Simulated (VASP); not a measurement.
Level of theory: PBEsol GGA, VASP's PBE PAW potentials (set 64) (plane waves; VASP).

Input for VASP

**KPOINTS**
```
K-points
0
gamma
  3 3 2
```

### INCAR
```
LWAVE=.FALSE.
ISMEAR=-1   ! Fermi-Dirac
LCHARG=.FALSE.
EDIFF=1E-6   ! SCF stop (eV)
LMAXMIX=6
SYSTEM=HoBi2BrO4
ENCUT=400
ALGO=Normal
GGA=PS
LASPH=.TRUE.   ! aspherical one-centre terms
LORBIT=11
NELM=100   ! most electronic steps
SIGMA=0.05   ! width (eV)
PREC=Accurate
LREAL=.FALSE.
ISPIN=2   ! spin-polarised
ISIF=2   ! forces and stress, cell fixed
```

### POSCAR
```
HoBi2BrO4
1
    3.9055500000     0.0000000000     0.0000000000
    0.0000000000     3.9055500000     0.0000000000
    0.0000000000     0.0000000000     9.3399700000
Ho Bi Br O
1 2 1 4
Direct
  0.0000000000   0.0000000000   0.0000000000
  0.5000000000   0.5000000000   0.2675300000
  0.5000000000   0.5000000000   0.7324700000
  0.0000000000   0.0000000000   0.5000000000
  0.0000000000   0.5000000000   0.1468200000
  0.0000000000   0.5000000000   0.8531800000
  0.5000000000   0.0000000000   0.1468200000
  0.5000000000   0.0000000000   0.8531800000
```

POTCAR, in this order: Ho Bi_d Br O (PBE.64 set). Program: vasp_std. The INCAR's line for the spin-polarised start is left out here.

The run wrote:

File OUTCAR:
```
 ion  position               nearest neighbor table
   1  0.000  0.000  0.000-   5 2.39   6 2.39   7 2.39   8 2.39   5 2.39   6 2.39   7 2.39   8 2.39
                             2 3.72   3 3.72   2 3.72   3 3.72   2 3.72   3 3.72   2 3.72   3 3.72
   2  0.500  0.500  0.268-   5 2.25   7 2.25   7 2.25   5 2.25   1 3.72   1 3.72   1 3.72   1 3.72
  LATTYP: Found a simple tetragonal cell.
 ALAT       =     3.9055500000
 C/A-ratio  =     2.3914608698
 Subroutine PRICEL returns:
 Original cell was already a primitive cell.
 Subroutine GETGRP returns: Found 16 space group operations
The static configuration has the point symmetry D_4h.
The dynamic configuration has the point symmetry D_4h.
The overall configuration has the point symmetry D_4h.
 Subroutine INISYM returns: Found 16 space group operations
 Subroutine IBZKPT returns following result:
 Found      6 irreducible k-points:

 Following reciprocal coordinates:
            Coordinates               Weight
  0.000000  0.000000  0.000000      1.000000
  0.333333  0.000000  0.000000      4.000000
  0.333333  0.333333  0.000000      4.000000
  0.000000  0.000000  0.500000      1.000000
  0.333333  0.000000  0.500000      4.000000
  0.333333  0.333333  0.500000      4.000000
   k-points           NKPTS =      6   k-points in BZ     NKDIM =      6   number of bands    NBANDS=     51
   number of dos      NEDOS =    301   number of ions     NIONS =      8
   total plane-waves  NPLWV =  50176
   dimension x,y,z NGX =    28 NGY =   28 NGZ =   64
   dimension x,y,z NGXF=    56 NGYF=   56 NGZF=  128
   ions per type =               1   2   1   4
   PREC   = accura    normal or accurate (medium, high low for compatibility)
   ISTART =      0    job   : 0-new  1-cont  2-samecut
   ICHARG =      2    charge: 1-file 2-atom 10-const
   ISPIN  =      2    spin polarized calculation?
   LNONCOLLINEAR =      F non collinear calculations
   LSORBIT =      F    spin-orbit coupling
   INIWAV =      1    electr: 0-lowe 1-rand  2-diag
   ENCUT  =  400.0 eV  29.40 Ry    5.42 a.u.   6.37  6.37 15.23*2*pi/ulx,y,z
   NELM   =    100;   NELMIN=  2; NELMDL= -5     # of ELM steps
...
```

File OSZICAR:
```
...
DAV:  12    -0.592151116906E+02   -0.21352E+01   -0.34225E+01  1889   0.239E+02    0.172E+02
DAV:  13    -0.597761549478E+02   -0.56104E+00   -0.90407E+00  1781   0.153E+01    0.210E+02
DAV:  14    -0.565861288921E+02    0.31900E+01   -0.12119E+00  2132   0.127E+01    0.214E+02
DAV:  15    -0.554247014753E+02    0.11614E+01   -0.65066E+00  2146   0.170E+01    0.255E+02
DAV:  16    -0.566170229923E+02   -0.11923E+01   -0.12909E+00  1909   0.137E+01    0.299E+02
DAV:  17    -0.551777211954E+02    0.14393E+01   -0.62252E+00  1790   0.212E+01    0.147E+02
DAV:  18    -0.630635247295E+02   -0.78858E+01   -0.29400E+01  2136   0.470E+01    0.102E+02
DAV:  19    -0.570622705404E+02    0.60013E+01   -0.60958E+00  1900   0.250E+01    0.109E+02
DAV:  20    -0.569614330710E+02    0.10084E+00   -0.25259E+00  2056   0.121E+01    0.164E+02
DAV:  21    -0.568869427237E+02    0.74490E-01   -0.36309E-01  1941   0.620E+00    0.158E+02
DAV:  22    -0.555694724388E+02    0.13175E+01   -0.13135E+00  1898   0.983E+00    0.116E+02
DAV:  23    -0.546121231711E+02    0.95735E+00   -0.11604E+00  1994   0.146E+01    0.899E+01
DAV:  24    -0.542738075970E+02    0.33832E+00   -0.35253E-01  2068   0.105E+01    0.886E+01
DAV:  25    -0.542358671714E+02    0.37940E-01   -0.26807E-01  2153   0.391E+00    0.836E+01
DAV:  26    -0.542129355845E+02    0.22932E-01   -0.23301E-01  2172   0.368E+00    0.861E+01
DAV:  27    -0.542382636369E+02   -0.25328E-01   -0.33683E-02  2186   0.194E+00    0.874E+01
DAV:  28    -0.542075725435E+02    0.30691E-01   -0.15196E-02  1817   0.211E+00    0.830E+01
DAV:  29    -0.541483944900E+02    0.59178E-01   -0.41673E-01  1778   0.933E+00    0.635E+01
DAV:  30    -0.543439694213E+02   -0.19557E+00   -0.26905E-01  2085   0.532E+00    0.590E+01
DAV:  31    -0.543586623139E+02   -0.14693E-01   -0.24435E-02  1987   0.304E+00    0.580E+01
DAV:  32    -0.543585728207E+02    0.89493E-04   -0.76708E-03  2093   0.268E+00    0.572E+01
DAV:  33    -0.543493812542E+02    0.91916E-02   -0.52207E-03  2280   0.133E+00    0.563E+01
DAV:  34    -0.543842741983E+02   -0.34893E-01   -0.43544E-03  1914   0.231E+00    0.559E+01
DAV:  35    -0.543334515550E+02    0.50823E-01   -0.59816E-03  1937   0.271E+00    0.545E+01
DAV:  36    -0.543261531076E+02    0.72984E-02   -0.45296E-03  2256   0.754E-01    0.550E+01
DAV:  37    -0.543957398906E+02   -0.69587E-01   -0.35283E-02  1693   0.822E+00    0.577E+01
DAV:  38    -0.543962558828E+02   -0.51599E-03   -0.68882E-03  1616   0.426E-01    0.576E+01
DAV:  39    -0.543609288113E+02    0.35327E-01   -0.73092E-03  1921   0.109E+00    0.561E+01
DAV:  40    -0.542291060568E+02    0.13182E+00   -0.23362E-01  1809   0.589E+00    0.469E+01
DAV:  41    -0.541004027569E+02    0.12870E+00   -0.11540E-01  1914   0.712E+00    0.352E+01
DAV:  42    -0.540639620433E+02    0.36441E-01   -0.51412E-02  2157   0.454E+00    0.296E+01
DAV:  43    -0.540664525866E+02   -0.24905E-02   -0.12443E-02  2057   0.625E-01    0.301E+01
DAV:  44    -0.540661595360E+02    0.29305E-03   -0.79643E-04  2061   0.119E-01    0.301E+01
DAV:  45    -0.540546543221E+02    0.11505E-01   -0.80733E-02  1795   0.618E+00    0.350E+01
DAV:  46    -0.540587035214E+02   -0.40492E-02   -0.77727E-03  1803   0.414E-01    0.348E+01
DAV:  47    -0.540621969286E+02   -0.34934E-02   -0.58644E-04  2176   0.154E-01    0.347E+01
DAV:  48    -0.540689582355E+02   -0.67613E-02   -0.63983E-04  1951   0.399E-01    0.347E+01
DAV:  49    -0.540534397371E+02    0.15518E-01   -0.18965E-03  1929   0.842E-01    0.346E+01
DAV:  50    -0.540619830921E+02   -0.85434E-02   -0.47323E-03  1799   0.209E+00    0.348E+01
DAV:  51    -0.538782469075E+02    0.18374E+00   -0.62794E-01  1692   0.207E+01    0.102E+01
DAV:  52    -0.537207766502E+02    0.15747E+00   -0.82806E-02  1965   0.651E+00    0.730E+00
DAV:  53    -0.536720824422E+02    0.48694E-01   -0.53212E-02  1978   0.305E+00    0.807E+00
DAV:  54    -0.537721602989E+02   -0.10008E+00   -0.42784E-02  1928   0.491E+00    0.986E+00
DAV:  55    -0.538824317896E+02   -0.11027E+00   -0.86999E-02  1888   0.102E+01    0.135E+01
DAV:  56    -0.538600462876E+02    0.22386E-01   -0.50357E-02  2156   0.536E+00    0.138E+01
DAV:  57    -0.538805629624E+02   -0.20517E-01   -0.14357E-02  2176   0.239E+00    0.147E+01
DAV:  58    -0.538960282170E+02   -0.15465E-01   -0.39864E-03  2212   0.106E+00    0.156E+01
DAV:  59    -0.539233975511E+02   -0.27369E-01   -0.59792E-03  1865   0.113E+00    0.174E+01
DAV:  60    -0.539306581099E+02   -0.72606E-02   -0.33008E-03  2112   0.425E-01    0.177E+01
DAV:  61    -0.539079615915E+02    0.22697E-01   -0.23782E-02  1665   0.897E+00    0.192E+01
DAV:  62    -0.538919258492E+02    0.16036E-01   -0.63356E-02  1972   0.632E+00    0.168E+01
DAV:  63    -0.538671679685E+02    0.24758E-01   -0.34172E-02  2053   0.541E+00    0.168E+01
DAV:  64    -0.538304355858E+02    0.36732E-01   -0.36388E-02  1989   0.264E+00    0.173E+01
DAV:  65    -0.538512540490E+02   -0.20818E-01   -0.14304E-02  1992   0.344E+00    0.195E+01
DAV:  66    -0.538364115518E+02    0.14842E-01   -0.46845E-01  1812   0.253E+01    0.261E+01
DAV:  67    -0.539826535067E+02   -0.14624E+00   -0.15409E-01  1919   0.794E+00    0.255E+01
DAV:  68    -0.539431240889E+02    0.39529E-01   -0.32824E-02  2100   0.172E+00    0.275E+01
DAV:  69    -0.539387205827E+02    0.44035E-02   -0.59985E-03  1969   0.226E+00    0.309E+01
DAV:  70    -0.539343004956E+02    0.44201E-02   -0.37425E-03  2242   0.398E-01    0.303E+01
DAV:  71    -0.538722579914E+02    0.62043E-01   -0.38591E-02  1817   0.382E+00    0.327E+01
DAV:  72    -0.538907373777E+02   -0.18479E-01   -0.12652E-02  1931   0.453E+00    0.393E+01
DAV:  73    -0.538816417511E+02    0.90956E-02   -0.33620E-03  1996   0.589E-01    0.380E+01
DAV:  74    -0.538041313432E+02    0.77510E-01   -0.93101E-02  1911   0.315E+00    0.313E+01
DAV:  75    -0.537624523561E+02    0.41679E-01   -0.20150E-01  1855   0.655E+00    0.166E+01
DAV:  76    -0.537811460416E+02   -0.18694E-01   -0.10688E-01  2101   0.283E+00    0.133E+01
DAV:  77    -0.537896327168E+02   -0.84867E-02   -0.19551E-02  2194   0.127E+00    0.121E+01
DAV:  78    -0.537889880732E+02    0.64464E-03   -0.28944E-03  2211   0.747E-01    0.114E+01
DAV:  79    -0.538007003383E+02   -0.11712E-01   -0.64485E-03  1862   0.168E+00    0.104E+01
DAV:  80    -0.537906681248E+02    0.10032E-01   -0.86932E-03  2062   0.173E+00    0.109E+01
DAV:  81    -0.537854465665E+02    0.52216E-02   -0.91755E-03  1974   0.163E+00    0.149E+01
DAV:  82    -0.537834635220E+02    0.19830E-02   -0.52737E-03  2040   0.672E-01    0.154E+01
DAV:  83    -0.537834884875E+02   -0.24965E-04   -0.63670E-04  2122   0.128E-01    0.153E+01
DAV:  84    -0.537836719553E+02   -0.18347E-03   -0.56531E-04  1985   0.491E-01    0.152E+01
DAV:  85    -0.537836204117E+02    0.51544E-04   -0.72053E-04  1970   0.301E-01    0.160E+01
DAV:  86    -0.537708524531E+02    0.12768E-01   -0.16124E-02  1857   0.443E+00    0.757E+00
DAV:  87    -0.537893180676E+02   -0.18466E-01   -0.13894E-02  2095   0.205E+00    0.836E+00
DAV:  88    -0.537952498546E+02   -0.59318E-02   -0.97243E-03  2066   0.188E+00    0.945E+00
DAV:  89    -0.538069163100E+02   -0.11666E-01   -0.13020E-02  2109   0.198E+00    0.118E+01
DAV:  90    -0.538094459408E+02   -0.25296E-02   -0.29287E-03  1805   0.433E-01    0.120E+01
DAV:  91    -0.537823396526E+02    0.27106E-01   -0.15542E-01  1828   0.375E+00    0.884E+00
DAV:  92    -0.537843221651E+02   -0.19825E-02   -0.23765E-02  1762   0.146E+00    0.693E+00
DAV:  93    -0.537843127871E+02    0.93780E-05   -0.25333E-03  2328   0.713E-01    0.571E+00
DAV:  94    -0.537832101814E+02    0.11026E-02   -0.14766E-03  2062   0.124E+00    0.507E+00
DAV:  95    -0.537829760412E+02    0.23414E-03   -0.47047E-04  2157   0.715E-01    0.510E+00
DAV:  96    -0.537829677779E+02    0.82633E-05   -0.20619E-03  1820   0.224E+00    0.570E+00
DAV:  97    -0.537830855421E+02   -0.11776E-03   -0.15662E-03  2250   0.585E-01    0.612E+00
DAV:  98    -0.537831240889E+02   -0.38547E-04   -0.40357E-04  1834   0.795E-02    0.606E+00
DAV:  99    -0.537833279991E+02   -0.20391E-03   -0.94598E-05  1970   0.200E-01    0.617E+00
DAV: 100    -0.537834166767E+02   -0.88678E-04   -0.10699E-04  1967   0.190E-01
   1 F= -.53783417E+02 E0= -.53782738E+02  d E =-.135805E-02  mag=     3.9980
```

### OUTCAR
```
------------------------ aborting loop EDIFF was not reached (unconverged)  ----------------------------
  FORCE on cell =-STRESS in cart. coord.  units (eV):
  Direction    XX          YY          ZZ          XY          YZ          ZX
  --------------------------------------------------------------------------------------
  Total       -4.1363231     -4.1363231     -5.2648739      0.0000000     -0.0000000     -0.0000000
  in kB      -46.5173694    -46.5173694    -59.2091284      0.0000000     -0.0000000     -0.0000000
  external PRESSURE =     -50.7479557 kB  Pullay stress =       0.0000000 kB
  volume of cell :      142.47
      direct lattice vectors                 reciprocal lattice vectors
     3.905550000  0.000000000  0.000000000     0.256045883  0.000000000  0.000000000
     0.000000000  3.905550000  0.000000000     0.000000000  0.256045883  0.000000000
     0.000000000  0.000000000  9.339970000     0.000000000  0.000000000  0.107066725
 POSITION                                       TOTAL-FORCE (eV/Angst)
 -----------------------------------------------------------------------------------
      0.00000      0.00000      0.00000        -0.000000      0.000000     -0.000000
      1.95277      1.95277      2.49872        -0.000000      0.000000     -0.264374
      1.95277      1.95277      6.84125        -0.000000     -0.000000      0.264374
      0.00000      0.00000      4.66998        -0.000000      0.000000     -0.000000
      0.00000      1.95277      1.37129        -0.000000      0.000000      0.077324
      0.00000      1.95277      7.96868         0.000000     -0.000000     -0.077324
      1.95277      0.00000      1.37129         0.000000     -0.000000      0.077324
      1.95277      0.00000      7.96868        -0.000000      0.000000     -0.077324
 -----------------------------------------------------------------------------------
    total drift:                                0.000000      0.000000      0.000000
  FREE ENERGIE OF THE ION-ELECTRON SYSTEM (eV)
  ---------------------------------------------------
  free  energy   TOTEN  =       -53.7834166767 eV

  energy  without entropy=      -53.7820586229  energy(sigma->0) =      -53.78273765

 total charge

# of ion       s       p       d       f       tot
--------------------------------------------------
    1        2.057   5.770   0.431  10.111  18.369
    2        1.590   0.942  10.023   0.000  12.556
    3        1.590   0.942  10.023   0.000  12.556
    4        1.601   3.224   0.007   0.000   4.832
    5        1.590   3.427   0.000   0.000   5.018
    6        1.590   3.427   0.000   0.000   5.018
    7        1.590   3.427   0.000   0.000   5.018
    8        1.590   3.427   0.000   0.000   5.018
--------------------------------------------------
tot         13.201  24.587  20.485  10.111  68.384

 magnetization (x)

# of ion       s       p       d       f       tot
--------------------------------------------------
    1        0.001  -0.027   0.011   3.826   3.811
    2        0.001  -0.002   0.000   0.000  -0.001
    3        0.001  -0.002   0.000   0.000  -0.001
    4       -0.000   0.001  -0.000   0.000   0.000
    5        0.001   0.029   0.000   0.000   0.030
    6        0.001   0.029   0.000   0.000   0.030
    7        0.001   0.029   0.000   0.000   0.030
    8        0.001   0.029   0.000   0.000   0.030
--------------------------------------------------
tot          0.007   0.085   0.011   3.826   3.929
```
(Selected blocks of OUTCAR.)

stdout:
```
...
DAV:  81    -0.537854465665E+02    0.52216E-02   -0.91755E-03  1974   0.163E+00    0.149E+01
DAV:  82    -0.537834635220E+02    0.19830E-02   -0.52737E-03  2040   0.672E-01    0.154E+01
DAV:  83    -0.537834884875E+02   -0.24965E-04   -0.63670E-04  2122   0.128E-01    0.153E+01
DAV:  84    -0.537836719553E+02   -0.18347E-03   -0.56531E-04  1985   0.491E-01    0.152E+01
DAV:  85    -0.537836204117E+02    0.51544E-04   -0.72053E-04  1970   0.301E-01    0.160E+01
DAV:  86    -0.537708524531E+02    0.12768E-01   -0.16124E-02  1857   0.443E+00    0.757E+00
DAV:  87    -0.537893180676E+02   -0.18466E-01   -0.13894E-02  2095   0.205E+00    0.836E+00
DAV:  88    -0.537952498546E+02   -0.59318E-02   -0.97243E-03  2066   0.188E+00    0.945E+00
DAV:  89    -0.538069163100E+02   -0.11666E-01   -0.13020E-02  2109   0.198E+00    0.118E+01
DAV:  90    -0.538094459408E+02   -0.25296E-02   -0.29287E-03  1805   0.433E-01    0.120E+01
DAV:  91    -0.537823396526E+02    0.27106E-01   -0.15542E-01  1828   0.375E+00    0.884E+00
DAV:  92    -0.537843221651E+02   -0.19825E-02   -0.23765E-02  1762   0.146E+00    0.693E+00
DAV:  93    -0.537843127871E+02    0.93780E-05   -0.25333E-03  2328   0.713E-01    0.571E+00
DAV:  94    -0.537832101814E+02    0.11026E-02   -0.14766E-03  2062   0.124E+00    0.507E+00
DAV:  95    -0.537829760412E+02    0.23414E-03   -0.47047E-04  2157   0.715E-01    0.510E+00
DAV:  96    -0.537829677779E+02    0.82633E-05   -0.20619E-03  1820   0.224E+00    0.570E+00
DAV:  97    -0.537830855421E+02   -0.11776E-03   -0.15662E-03  2250   0.585E-01    0.612E+00
DAV:  98    -0.537831240889E+02   -0.38547E-04   -0.40357E-04  1834   0.795E-02    0.606E+00
DAV:  99    -0.537833279991E+02   -0.20391E-03   -0.94598E-05  1970   0.200E-01    0.617E+00
DAV: 100    -0.537834166767E+02   -0.88678E-04   -0.10699E-04  1967   0.190E-01

 -----------------------------------------------------------------------------
|                                                                             |
|           W    W    AA    RRRRR   N    N  II  N    N   GGGG   !!!           |
|           W    W   A  A   R    R  NN   N  II  NN   N  G    G  !!!           |
|           W    W  A    A  R    R  N N  N  II  N N  N  G       !!!           |
|           W WW W  AAAAAA  RRRRR   N  N N  II  N  N N  G  GGG   !            |
|           WW  WW  A    A  R   R   N   NN  II  N   NN  G    G                |
|           W    W  A    A  R    R  N    N  II  N    N   GGGG   !!!           |
|                                                                             |
|     The electronic self-consistency was not achieved in the given           |
|     number of steps (NELM). The forces and other quantities evaluated       |
|     might not be reliable so examine the results carefully. If you find     |
|     spurious results, we suggest increasing NELM, if you were close to      |
|     convergence or switching to a different ALGO or adjusting the           |
|     density mixing parameters otherwise.                                    |
|                                                                             |
 -----------------------------------------------------------------------------

   1 F= -.53783417E+02 E0= -.53782738E+02  d E =-.135805E-02  mag=     3.9980
```

The run did not converge; its last values are not results.

At this cut-off the stress carries a Pulay error, which pulls relaxed volumes low. The run has a spin-polarised start. Other spin orders were not tried in this run.

The structure comes from a computed database's HoBi2BrO4 entry; how it stands against other phases isn't given here. The cell was not relaxed at this level. The k-mesh is coarse (spacing up to 0.54 per Å, 2π included), so the numbers may not be converged in it.
